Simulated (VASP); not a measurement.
# AlBSb3P2 (P6/mmm) in VASP: further runs, part 2 of 2

VASP 6.6.1. The steps go on from the part before.

**4. Single point, PBE**

This run uses another cell than the first one, of 22.18 Å³/atom.

The input, INCAR:

```
PREC = Accurate
ENCUT = 500
EDIFF = 1E-6
ISMEAR = 0
SIGMA = 0.2
LREAL = F
LASPH = T
NELM = 120
ALGO = Normal
ISIF = 2
LWAVE = F
LCHARG = T
GGA = PE
LELF = T
LVHAR = T
NBANDS = 24
GGA_COMPAT = F
```

The input, KPOINTS:

```
regular mesh
0
Gamma
  3 3 3
```

The input, POSCAR:

```
AlBSb3P2
1.0
    6.6171820479      0.0000000000      0.0000000000
   -3.3085910240      5.7306477550      0.0000000000
    0.0000000000      0.0000000000      4.0944866288
Al B Sb P
1 1 3 2
Direct
    0.0000000000      0.0000000000      0.0000000000
    0.0000000000      0.0000000000      0.5000000000
    0.5000000000      0.0000000000      0.5000000000
    0.0000000000      0.5000000000      0.5000000000
    0.5000000000      0.5000000000      0.5000000000
    0.3333333333      0.6666666667      0.0000000000
    0.6666666667      0.3333333333      0.0000000000
```

Potentials or basis: VASP PAW PBE potentials, release 64 (Al, B, Sb, P).

Started as:

```
> cat potpaw_PBE.64/Al/POTCAR potpaw_PBE.64/B/POTCAR potpaw_PBE.64/Sb/POTCAR potpaw_PBE.64/P/POTCAR > POTCAR
> mpirun -np 1 vasp_std > vasp.out
```

OUTCAR:

```text
PREC = Accurate
   ENCUT = 500
   EDIFF = 1E-6
   ISMEAR = 0
   LREAL = F
   LASPH = T
   NELM = 120
   ISIF = 2
   GGA = PE

 ion  position               nearest neighbor table
   1  0.000  0.000  0.000-   2 2.05   2 2.05
   2  0.000  0.000  0.500-   1 2.05   1 2.05
   3  0.500  0.000  0.500-   6 2.80   7 2.80   6 2.80   7 2.80   4 3.31   4 3.31   5 3.31   5 3.31

   4  0.000  0.500  0.500-   6 2.80   7 2.80   6 2.80   7 2.80   5 3.31   5 3.31   3 3.31   3 3.31

   5  0.500  0.500  0.500-   6 2.80   7 2.80   6 2.80   7 2.80   4 3.31   4 3.31   3 3.31   3 3.31

   6  0.333  0.667  0.000-   4 2.80   4 2.80   3 2.80   3 2.80   5 2.80   5 2.80
   7  0.667  0.333  0.000-   4 2.80   4 2.80   3 2.80   3 2.80   5 2.80   5 2.80

  LATTYP: Found a hexagonal cell.
 ALAT       =     6.6171820479
 C/A-ratio  =     0.6187659035

  Lattice vectors:

 A1 = (   6.6171820479,   0.0000000000,   0.0000000000)
 A2 = (  -3.3085910240,   5.7306477550,   0.0000000000)
 A3 = (   0.0000000000,   0.0000000000,   4.0944866288)

Analysis of symmetry for initial positions (statically):
=====================================================================
 Subroutine PRICEL returns:
 Original cell was already a primitive cell.

 Routine SETGRP: Setting up the symmetry group for a
 hexagonal supercell.

 Subroutine GETGRP returns: Found 24 space group operations
 (whereof 24 operations were pure point group operations)
 out of a pool of 24 trial point group operations.

The static configuration has the point symmetry D_6h.

Analysis of symmetry for dynamics (positions and initial velocities):
=====================================================================
 Subroutine PRICEL returns:
 Original cell was already a primitive cell.

 Routine SETGRP: Setting up the symmetry group for a
 hexagonal supercell.

[... 116 lines left out ...]
  volume/ion in A,a.u.               =      22.18       149.68
  Fermi-wavevector in a.u.,A,eV,Ry     =   0.956834  1.808154 12.456562  0.915531
  Thomas-Fermi vector in A             =   2.085798
   LORBIT       =      0    0 simple, 1 ext, 2 COOP (PROOUT), +10 PAW based schemes
   GGA     = PE    functional components
   LHFCALC =     F    Hartree Fock is set to
   AEXX    =    0.0000 exact exchange contribution
   IVDW    =     0    specifies the selected vdW correction
   LEPSILON=     F    determine dielectric tensor
   LRPA    =     F    only Hartree local field effects (RPA)
 non-spin polarized calculation
 Gauss-broadening in eV      SIGMA  =   0.20
  energy-cutoff  :      500.00
  volume of cell :      155.27
 maximum number of plane-waves:      3960
   NGX = 25   NGY = 25   NGZ = 15

 number of electron      30.9999997 magnetization

 Free energy of the ion-electron system (eV)
  ---------------------------------------------------
  ext. energy  EPLUGINS =         0.00000000
  ---------------------------------------------------
  free energy    TOTEN  =       -29.01711548 eV

  energy without entropy =      -28.91020522  energy(sigma->0) =      -28.96366035

 E-fermi :   7.0505     XC(G=0):  -9.8306

 val. band max:        7.0233032333   @ k =   0.0000   0.0000   0.0000
 cond. band min:       7.1141448014   @ k =   0.0000   0.0000   0.0000
 fundamental gap:      0.0908415681
 Fermi energy:         7.0504898323

 k-point     1 :       0.0000    0.0000    0.0000
  band No.  band energies     occupation
      1      -6.6938      2.00000
      2      -4.1083      2.00000
      3      -2.4041      2.00000
      4      -2.4041      2.00000
      5      -0.9842      2.00000
      6       1.2878      2.00000
[... 151 lines left out ...]
     23       9.8606      0.00000
     24       9.8606      0.00000

------------------------ aborting loop because EDIFF is reached ----------------------------------------

  FORCE on cell =-STRESS in cart. coord.  units (eV):
  Direction    XX          YY          ZZ          XY          YZ          ZX
  --------------------------------------------------------------------------------------
  -------------------------------------------------------------------------------------
  Total        0.5182909      0.5182909     -0.1757176     -0.0000000     -0.0000000      0.0000000
  in kB        5.3482038      5.3482038     -1.8132161     -0.0000000     -0.0000000      0.0000000
  external PRESSURE =       2.9610638 kB  Pullay stress =       0.0000000 kB

 VOLUME and BASIS-vectors are now :
 -----------------------------------------------------------------------------
  energy-cutoff  :      500.00
  volume of cell :      155.27
      direct lattice vectors                 reciprocal lattice vectors
     6.617182048  0.000000000  0.000000000     0.151121730  0.087250172  0.000000000
    -3.308591024  5.730647755  0.000000000     0.000000000  0.174500343  0.000000000
     0.000000000  0.000000000  4.094486629     0.000000000  0.000000000  0.244230862

 POSITION                                       TOTAL-FORCE (eV/Angst)
 -----------------------------------------------------------------------------------
      0.00000      0.00000      0.00000         0.000000      0.000000      0.000000
      0.00000      0.00000      2.04724         0.000000      0.000000      0.000000
      3.30859      0.00000      2.04724         0.000000      0.000000      0.000000
     -1.65430      2.86532      2.04724         0.000000      0.000000      0.000000
      1.65430      2.86532      2.04724         0.000000      0.000000      0.000000
     -0.00000      3.82043      0.00000        -0.000000     -0.000000      0.000000
      3.30859      1.91022      0.00000         0.000000      0.000000     -0.000000
 -----------------------------------------------------------------------------------
    total drift:                               -0.000000      0.000000     -0.000000

  FREE ENERGIE OF THE ION-ELECTRON SYSTEM (eV)
  ---------------------------------------------------
  free  energy   TOTEN  =       -29.0171154818 eV

  energy  without entropy=      -28.9102052205  energy(sigma->0) =      -28.96366035
```

OSZICAR:

```text
N       E                     dE             d eps       ncg     rms          rms(c)
DAV:   1     0.120676386902E+03    0.12068E+03   -0.10568E+04   288   0.989E+02
DAV:   2    -0.205473774707E+02   -0.14122E+03   -0.13366E+03   352   0.171E+02
DAV:   3    -0.307115143900E+02   -0.10164E+02   -0.97651E+01   384   0.474E+01
DAV:   4    -0.309109198631E+02   -0.19941E+00   -0.19880E+00   336   0.750E+00
DAV:   5    -0.309157220741E+02   -0.48022E-02   -0.47986E-02   400   0.111E+00    0.843E+00
DAV:   6    -0.290907888957E+02    0.18249E+01   -0.56898E+00   400   0.110E+01    0.485E+00
DAV:   7    -0.290426442492E+02    0.48145E-01   -0.12199E+00   352   0.452E+00    0.246E+00
DAV:   8    -0.290219552087E+02    0.20689E-01   -0.10050E-01   352   0.147E+00    0.959E-01
DAV:   9    -0.290169474627E+02    0.50077E-02   -0.14261E-02   384   0.610E-01    0.121E-01
DAV:  10    -0.290170677111E+02   -0.12025E-03   -0.17368E-03   336   0.183E-01    0.735E-02
DAV:  11    -0.290171170058E+02   -0.49295E-04   -0.20037E-04   352   0.738E-02    0.145E-02
DAV:  12    -0.290171148435E+02    0.21624E-05   -0.12811E-05   360   0.171E-02    0.916E-03
DAV:  13    -0.290171154818E+02   -0.63831E-06   -0.36634E-06   336   0.827E-03
   1 F= -.29017115E+02 E0= -.28963660E+02  d E =-.106910E+00
```

It took 22 s on 1 thread of Intel Xeon 8481C, shared host; peak memory 0.26 GiB.

What came out:

| Property | Result |
| --- | --- |
| Free energy | -29.0171 eV |
| Pressure | 0.3 GPa |
| Band gap on the k mesh | zero (an odd number of electrons rules out a gap without spin polarisation) |

Levels at points of the mesh, in eV from the Fermi level:
```csv
k point,band 12,band 13,band 14,band 15,band 16,band 17,band 18,band 19,band 20,band 21
"(0.00, 0.00, 0.00)",-1.87,-1.13,-1.13,-0.03,-0.03,0.06,0.06,1.00,2.02,2.35
```

Caveat: the k points lie up to 0.51 Å⁻¹ apart, too coarse for converged energies and pressures of a metal; spin-orbit coupling is left out, which moves the levels of the heavy elements; an odd number of electrons without spin polarisation forces a metal; a magnetic or distorted state may lie lower.

**5. Summary**

| task | cell | gap on the mesh (eV) | pressure (GPa) |
| --- | --- | --- | --- |
| single point | a = 8.599, b = 8.599, c = 3.929 Å, angles 90.0, 90.0, 120.0°, 7 atoms, atomic positions A | none | -0.2 |
| relaxation of cell and atoms | relaxed from a = 5.720, b = 5.720, c = 5.195 Å, angles 90.0, 90.0, 120.0°, 7 atoms, atomic positions B | none | -0.2 |
| single point | a = 6.617, b = 6.617, c = 4.094 Å, angles 90.0, 90.0, 120.0°, 7 atoms, atomic positions C | none | 0.3 |

Alike in all rows: level PBE; potentials or basis VASP PAW PBE potentials, release 64 (Al, B, Sb, P); no spin polarisation; k mesh 3 × 3 × 3; cutoff (eV) 500; smearing gaussian 0.2 eV.

Caveats: all runs use coarse meshes; spin-orbit coupling is left out, which moves the levels of the heavy elements; an odd number of electrons without spin polarisation forces a metal; a magnetic or distorted state may lie lower; the volume moved by over 15 % at a fixed basis, so the end points are rough (at least some runs); the highest band is partly filled, so the run has too few bands (at least some runs).

Total energies depend on the potentials used, so only differences within one code and one set of settings carry meaning.

The gap in the log of VASP goes by the Fermi energy; the results here count the filled bands.